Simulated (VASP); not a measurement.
Calculation: PBE GGA, VASP's PBE PAW potentials (set 64) (plane waves; VASP 6.6.1).

Input for VASP

### KPOINTS
```
Automatic mesh
0
Gamma
3 3 1
0.5 0.5 0.5
```

**INCAR**
```
SYSTEM  =  Tb
PREC  =  Accurate; ENCUT  =  300; LREAL  =  F
LASPH  =  T
EDIFF  =  1E-6; NELM  =  100; ALGO  =  Normal
LMAXMIX  =  6
ISMEAR  =  0; SIGMA  =  0.2
GGA  =  PE
ISPIN  =  2
ISIF  =  2
LWAVE  =  F; LCHARG  =  F; LORBIT  =  11
```

POSCAR:
```
Tb
1
    3.6727820000     0.0000000000     0.0000000000
   -1.8363910000     3.1807230000     0.0000000000
    0.0000000000     0.0000000000    17.8242830000
Tb
6
Direct
  0.6666670000   0.3333330000   0.9172400000
  0.3333330000   0.6666670000   0.0827600000
  0.3333330000   0.6666670000   0.4172400000
  0.6666670000   0.3333330000   0.5827600000
  0.0000000000   0.0000000000   0.2500000000
  0.0000000000   0.0000000000   0.7500000000
```

POTCAR, in this order: Tb (PBE.64 set). Program: vasp_std. The INCAR's line for the spin-polarised start is left out here.

What VASP printed:

File OSZICAR:
```
...
DAV:  12    -0.917504341750E+02   -0.31542E+02   -0.33553E+01  1664   0.956E+01    0.194E+02
DAV:  13    -0.634739845145E+02    0.28276E+02   -0.48916E+01  1838   0.200E+01    0.114E+02
DAV:  14    -0.516891079834E+02    0.11785E+02   -0.97644E+00  1998   0.170E+01    0.761E+01
DAV:  15    -0.586278376755E+02   -0.69387E+01   -0.82852E+00  1742   0.224E+01    0.688E+01
DAV:  16    -0.605284033789E+02   -0.19006E+01   -0.46031E+00  1852   0.124E+01    0.664E+01
DAV:  17    -0.624605151649E+02   -0.19321E+01   -0.11191E+00  2362   0.441E+00    0.642E+01
DAV:  18    -0.627255314527E+02   -0.26502E+00   -0.59036E-01  1986   0.406E+00    0.740E+01
DAV:  19    -0.643248870017E+02   -0.15994E+01   -0.27436E-01  2116   0.363E+00    0.869E+01
DAV:  20    -0.647740172778E+02   -0.44913E+00   -0.18056E-01  2280   0.189E+00    0.971E+01
DAV:  21    -0.653984751597E+02   -0.62446E+00   -0.17721E-01  2068   0.300E+00    0.972E+01
DAV:  22    -0.652034513004E+02    0.19502E+00   -0.22750E-01  2116   0.282E+00    0.985E+01
DAV:  23    -0.675899078097E+02   -0.23865E+01   -0.87067E-01  2210   0.959E+00    0.115E+02
DAV:  24    -0.682545950673E+02   -0.66469E+00   -0.20567E-01  2178   0.318E+00    0.111E+02
DAV:  25    -0.673574290537E+02    0.89717E+00   -0.98086E-02  2032   0.214E+00    0.108E+02
DAV:  26    -0.657000190238E+02    0.16574E+01   -0.11928E-01  1930   0.232E+00    0.102E+02
DAV:  27    -0.665741948828E+02   -0.87418E+00   -0.64526E-02  1988   0.181E+00    0.105E+02
DAV:  28    -0.667359175266E+02   -0.16172E+00   -0.21286E-01  1818   0.170E+00    0.108E+02
DAV:  29    -0.667108317372E+02    0.25086E-01   -0.16795E-02  1934   0.651E-01    0.108E+02
DAV:  30    -0.666703239792E+02    0.40508E-01   -0.26427E-03  2300   0.238E-01    0.107E+02
DAV:  31    -0.669374529549E+02   -0.26713E+00   -0.84221E-03  1884   0.815E-01    0.109E+02
DAV:  32    -0.671887654999E+02   -0.25131E+00   -0.69232E-02  1982   0.242E+00    0.109E+02
DAV:  33    -0.681421858102E+02   -0.95342E+00   -0.92821E-01  1830   0.401E+00    0.116E+02
DAV:  34    -0.683970237993E+02   -0.25484E+00   -0.72455E-02  1712   0.128E+00    0.116E+02
DAV:  35    -0.689726790581E+02   -0.57566E+00   -0.40448E-02  2124   0.113E+00    0.120E+02
DAV:  36    -0.699384672290E+02   -0.96579E+00   -0.33161E-02  2072   0.127E+00    0.126E+02
DAV:  37    -0.715895806797E+02   -0.16511E+01   -0.12177E-01  2002   0.180E+00    0.138E+02
DAV:  38    -0.784951190951E+02   -0.69055E+01   -0.45931E-01  1964   0.551E+00    0.167E+02
DAV:  39    -0.824799329597E+02   -0.39848E+01   -0.26813E-01  2328   0.349E+00    0.174E+02
DAV:  40    -0.830043986445E+02   -0.52447E+00   -0.12807E-01  2524   0.140E+00    0.176E+02
DAV:  41    -0.829574540100E+02    0.46945E-01   -0.20116E-02  2400   0.496E-01    0.177E+02
DAV:  42    -0.835480961782E+02   -0.59064E+00   -0.13273E-02  2036   0.109E+00    0.178E+02
DAV:  43    -0.841586309088E+02   -0.61053E+00   -0.13173E-02  2152   0.221E+00    0.179E+02
DAV:  44    -0.841847962447E+02   -0.26165E-01   -0.95203E-03  2100   0.508E-01    0.180E+02
DAV:  45    -0.842751076919E+02   -0.90311E-01   -0.20751E-03  2426   0.496E-01    0.180E+02
DAV:  46    -0.844823472346E+02   -0.20724E+00   -0.55195E-02  1942   0.175E+00    0.180E+02
DAV:  47    -0.852503862736E+02   -0.76804E+00   -0.11890E-01  1822   0.235E+00    0.182E+02
DAV:  48    -0.844161671276E+02    0.83422E+00   -0.47213E-02  1950   0.134E+00    0.180E+02
DAV:  49    -0.788605014480E+02    0.55557E+01   -0.29579E-01  1778   0.442E+00    0.170E+02
DAV:  50    -0.790108171855E+02   -0.15032E+00   -0.20700E-01  2090   0.538E+00    0.166E+02
DAV:  51    -0.231757716675E+02    0.55835E+02   -0.78553E+01  1912   0.795E+01    0.132E+02
DAV:  52    -0.393869167828E+02   -0.16211E+02   -0.17191E+01  2170   0.291E+01    0.758E+01
DAV:  53    -0.213265967971E+02    0.18060E+02   -0.12319E+01  2188   0.262E+01    0.694E+01
DAV:  54    -0.216664312830E+02   -0.33983E+00   -0.96428E+00  2070   0.170E+01    0.625E+01
DAV:  55    -0.180350565165E+02    0.36314E+01   -0.56378E+00  2266   0.103E+01    0.607E+01
DAV:  56    -0.948527384170E+01    0.85498E+01   -0.15100E+01  2224   0.303E+01    0.885E+01
DAV:  57    -0.133523212844E+02   -0.38670E+01   -0.39957E+00  2254   0.797E+00    0.931E+01
DAV:  58    -0.868571225538E+01    0.46666E+01   -0.99825E-01  2174   0.516E+00    0.931E+01
DAV:  59    -0.494250698706E+01    0.37432E+01   -0.25358E-01  2508   0.389E+00    0.966E+01
DAV:  60    -0.312607747647E+01    0.18164E+01   -0.56019E-01  2068   0.714E+00    0.100E+02
DAV:  61    -0.423361529189E+02   -0.39210E+02   -0.15933E+01  1970   0.353E+01    0.730E+01
DAV:  62    -0.379282303674E+02    0.44079E+01   -0.47362E+00  2096   0.172E+01    0.507E+01
DAV:  63    -0.428395942151E+02   -0.49114E+01   -0.42156E+00  2366   0.166E+01    0.559E+01
DAV:  64    -0.428030014313E+02    0.36593E-01   -0.95901E-01  2418   0.385E+00    0.557E+01
DAV:  65    -0.433582758537E+02   -0.55527E+00   -0.75796E-02  2386   0.156E+00    0.555E+01
DAV:  66    -0.556366095898E+02   -0.12278E+02   -0.48484E+00  2042   0.261E+01    0.612E+01
DAV:  67    -0.546919917190E+02    0.94462E+00   -0.83824E+00  2104   0.146E+01    0.746E+01
DAV:  68    -0.524404991123E+02    0.22515E+01   -0.81936E-01  2260   0.504E+00    0.772E+01
DAV:  69    -0.526264721324E+02   -0.18597E+00   -0.18463E-01  2536   0.157E+00    0.787E+01
DAV:  70    -0.532720535000E+02   -0.64558E+00   -0.37179E-02  2128   0.175E+00    0.805E+01
DAV:  71    -0.546928588907E+02   -0.14208E+01   -0.44739E+00  1974   0.946E+00    0.792E+01
DAV:  72    -0.542881094709E+02    0.40475E+00   -0.75341E-01  2148   0.479E+00    0.865E+01
DAV:  73    -0.526844122931E+02    0.16037E+01   -0.26460E-01  2352   0.455E+00    0.872E+01
DAV:  74    -0.514324518559E+02    0.12520E+01   -0.26623E+00  2108   0.134E+01    0.899E+01
DAV:  75    -0.509995990677E+02    0.43285E+00   -0.25889E-01  2160   0.696E+00    0.880E+01
DAV:  76    -0.485372225097E+02    0.24624E+01   -0.10001E+01  2152   0.480E+01    0.619E+01
DAV:  77    -0.515240620906E+02   -0.29868E+01   -0.19737E+00  2176   0.140E+01    0.647E+01
DAV:  78    -0.504986263264E+02    0.10254E+01   -0.11634E+00  2066   0.959E+00    0.658E+01
DAV:  79    -0.507237152857E+02   -0.22509E+00   -0.93944E-01  2140   0.463E+00    0.683E+01
DAV:  80    -0.507183962882E+02    0.53190E-02   -0.25767E-01  2458   0.168E+00    0.682E+01
DAV:  81    -0.530018984880E+02   -0.22835E+01   -0.14172E+00  1686   0.652E+00    0.689E+01
DAV:  82    -0.533981023910E+02   -0.39620E+00   -0.73538E-01  1882   0.792E+00    0.788E+01
DAV:  83    -0.537197526361E+02   -0.32165E+00   -0.16420E-01  2118   0.200E+00    0.787E+01
DAV:  84    -0.537293774498E+02   -0.96248E-02   -0.48759E-02  1954   0.126E+00    0.795E+01
DAV:  85    -0.534565841233E+02    0.27279E+00   -0.29904E-02  1970   0.253E+00    0.811E+01
DAV:  86    -0.544340488803E+02   -0.97746E+00   -0.31301E+00  1920   0.106E+01    0.613E+01
DAV:  87    -0.546124661478E+02   -0.17842E+00   -0.75330E-01  2110   0.728E+00    0.594E+01
DAV:  88    -0.543670372094E+02    0.24543E+00   -0.46312E-01  2038   0.662E+00    0.549E+01
DAV:  89    -0.538762658301E+02    0.49077E+00   -0.37939E-01  2056   0.489E+00    0.533E+01
DAV:  90    -0.540003202833E+02   -0.12405E+00   -0.17306E-01  2298   0.207E+00    0.531E+01
DAV:  91    -0.549405865140E+02   -0.94027E+00   -0.45192E-01  1978   0.821E+00    0.502E+01
DAV:  92    -0.552296299106E+02   -0.28904E+00   -0.77138E-01  1760   0.469E+00    0.527E+01
DAV:  93    -0.551495173053E+02    0.80113E-01   -0.10962E-01  2072   0.236E+00    0.533E+01
DAV:  94    -0.550914688264E+02    0.58048E-01   -0.31720E-02  2276   0.165E+00    0.533E+01
DAV:  95    -0.540611014624E+02    0.10304E+01   -0.64843E-01  1922   0.838E+00    0.524E+01
DAV:  96    -0.540984024266E+02   -0.37301E-01   -0.65148E+00  1880   0.158E+01    0.450E+01
DAV:  97    -0.548624052506E+02   -0.76400E+00   -0.27948E+00  1934   0.105E+01    0.410E+01
DAV:  98    -0.534310377858E+02    0.14314E+01   -0.71850E-01  1712   0.409E+00    0.398E+01
DAV:  99    -0.527063812404E+02    0.72466E+00   -0.94158E-01  1780   0.633E+00    0.371E+01
DAV: 100    -0.534884660768E+02   -0.78208E+00   -0.10415E+00  1976   0.691E+00
   1 F= -.53488466E+02 E0= -.53014733E+02  d E =-.947466E+00  mag=    35.8891
```

OUTCAR:
```
------------------------ aborting loop EDIFF was not reached (unconverged)  ----------------------------
  FORCE on cell =-STRESS in cart. coord.  units (eV):
  Direction    XX          YY          ZZ          XY          YZ          ZX
  --------------------------------------------------------------------------------------
  Total      -99.5308221    -99.5308525    -93.7443160      0.0000000      0.0000000     -0.0000000
  in kB     -765.8348124   -765.8350462   -721.3108379      0.0000000      0.0000000     -0.0000000
  external PRESSURE =    -750.9935655 kB  Pullay stress =       0.0000000 kB
  volume of cell :      208.23
      direct lattice vectors                 reciprocal lattice vectors
     3.672782000  0.000000000  0.000000000     0.272273171  0.157196964  0.000000000
    -1.836391000  3.180723000  0.000000000     0.000000000  0.314393929  0.000000000
     0.000000000  0.000000000 17.824283000     0.000000000  0.000000000  0.056103238
 POSITION                                       TOTAL-FORCE (eV/Angst)
 -----------------------------------------------------------------------------------
      1.83639      1.06024     16.34915         0.000000      0.000000      0.452787
     -0.00000      2.12048      1.47514        -0.000000      0.000000     -0.452787
     -0.00000      2.12048      7.43700        -0.000000      0.000000      0.452787
      1.83639      1.06024     10.38728         0.000000     -0.000000     -0.452787
      0.00000      0.00000      4.45607         0.000000     -0.000000     -0.000000
      0.00000      0.00000     13.36821         0.000000      0.000000     -0.000000
 -----------------------------------------------------------------------------------
    total drift:                                0.000000     -0.000000      0.000000
  FREE ENERGIE OF THE ION-ELECTRON SYSTEM (eV)
  ---------------------------------------------------
  free  energy   TOTEN  =       -53.4884660768 eV

  energy  without entropy=      -52.5410000532  energy(sigma->0) =      -53.01473307

 total charge

# of ion       s       p       d       f       tot
--------------------------------------------------
    1        2.081   5.612   0.584   8.069  16.347
    2        2.081   5.612   0.584   8.069  16.347
    3        2.081   5.612   0.584   8.069  16.347
    4        2.081   5.612   0.584   8.069  16.347
    5        2.074   5.604   0.472   7.360  15.509
    6        2.074   5.604   0.472   7.360  15.509
--------------------------------------------------
tot         12.472  33.655   3.281  46.997  96.405

 magnetization (x)

# of ion       s       p       d       f       tot
--------------------------------------------------
    1        0.005  -0.018   0.229   5.719   5.935
    2        0.005  -0.018   0.229   5.719   5.935
    3        0.005  -0.018   0.229   5.719   5.935
    4        0.005  -0.018   0.229   5.719   5.935
    5        0.006  -0.019   0.173   6.426   6.586
    6        0.006  -0.019   0.173   6.426   6.586
--------------------------------------------------
tot          0.031  -0.109   1.261  35.729  36.913
```
(Selected blocks of OUTCAR.)

File stdout:
```
...
DAV:  81    -0.530018984880E+02   -0.22835E+01   -0.14172E+00  1686   0.652E+00    0.689E+01
DAV:  82    -0.533981023910E+02   -0.39620E+00   -0.73538E-01  1882   0.792E+00    0.788E+01
DAV:  83    -0.537197526361E+02   -0.32165E+00   -0.16420E-01  2118   0.200E+00    0.787E+01
DAV:  84    -0.537293774498E+02   -0.96248E-02   -0.48759E-02  1954   0.126E+00    0.795E+01
DAV:  85    -0.534565841233E+02    0.27279E+00   -0.29904E-02  1970   0.253E+00    0.811E+01
DAV:  86    -0.544340488803E+02   -0.97746E+00   -0.31301E+00  1920   0.106E+01    0.613E+01
DAV:  87    -0.546124661478E+02   -0.17842E+00   -0.75330E-01  2110   0.728E+00    0.594E+01
DAV:  88    -0.543670372094E+02    0.24543E+00   -0.46312E-01  2038   0.662E+00    0.549E+01
DAV:  89    -0.538762658301E+02    0.49077E+00   -0.37939E-01  2056   0.489E+00    0.533E+01
DAV:  90    -0.540003202833E+02   -0.12405E+00   -0.17306E-01  2298   0.207E+00    0.531E+01
DAV:  91    -0.549405865140E+02   -0.94027E+00   -0.45192E-01  1978   0.821E+00    0.502E+01
DAV:  92    -0.552296299106E+02   -0.28904E+00   -0.77138E-01  1760   0.469E+00    0.527E+01
DAV:  93    -0.551495173053E+02    0.80113E-01   -0.10962E-01  2072   0.236E+00    0.533E+01
DAV:  94    -0.550914688264E+02    0.58048E-01   -0.31720E-02  2276   0.165E+00    0.533E+01
DAV:  95    -0.540611014624E+02    0.10304E+01   -0.64843E-01  1922   0.838E+00    0.524E+01
DAV:  96    -0.540984024266E+02   -0.37301E-01   -0.65148E+00  1880   0.158E+01    0.450E+01
DAV:  97    -0.548624052506E+02   -0.76400E+00   -0.27948E+00  1934   0.105E+01    0.410E+01
DAV:  98    -0.534310377858E+02    0.14314E+01   -0.71850E-01  1712   0.409E+00    0.398E+01
DAV:  99    -0.527063812404E+02    0.72466E+00   -0.94158E-01  1780   0.633E+00    0.371E+01
DAV: 100    -0.534884660768E+02   -0.78208E+00   -0.10415E+00  1976   0.691E+00

 -----------------------------------------------------------------------------
|                                                                             |
|           W    W    AA    RRRRR   N    N  II  N    N   GGGG   !!!           |
|           W    W   A  A   R    R  NN   N  II  NN   N  G    G  !!!           |
|           W    W  A    A  R    R  N N  N  II  N N  N  G       !!!           |
|           W WW W  AAAAAA  RRRRR   N  N N  II  N  N N  G  GGG   !            |
|           WW  WW  A    A  R   R   N   NN  II  N   NN  G    G                |
|           W    W  A    A  R    R  N    N  II  N    N   GGGG   !!!           |
|                                                                             |
|     The electronic self-consistency was not achieved in the given           |
|     number of steps (NELM). The forces and other quantities evaluated       |
|     might not be reliable so examine the results carefully. If you find     |
|     spurious results, we suggest increasing NELM, if you were close to      |
|     convergence or switching to a different ALGO or adjusting the           |
|     density mixing parameters otherwise.                                    |
|                                                                             |
 -----------------------------------------------------------------------------

   1 F= -.53488466E+02 E0= -.53014733E+02  d E =-.947466E+00  mag=    35.8891
```

Convergence was not reached.

At this cut-off the stress carries a Pulay error, which pulls relaxed volumes low.  The run has a spin-polarised start.

The structure comes from a computed database's Tb entry; how it stands against other phases isn't given here. The cell was not relaxed at this level. The k-mesh is coarse (spacing up to 0.66 per Å, 2π included), so the numbers may not be converged in it. The run is one of a series of settings (KPOINTS 3×3×1 Γ-centred mesh shifted by (0.5, 0.5, 0.5) against the base run), some of them coarse on purpose.
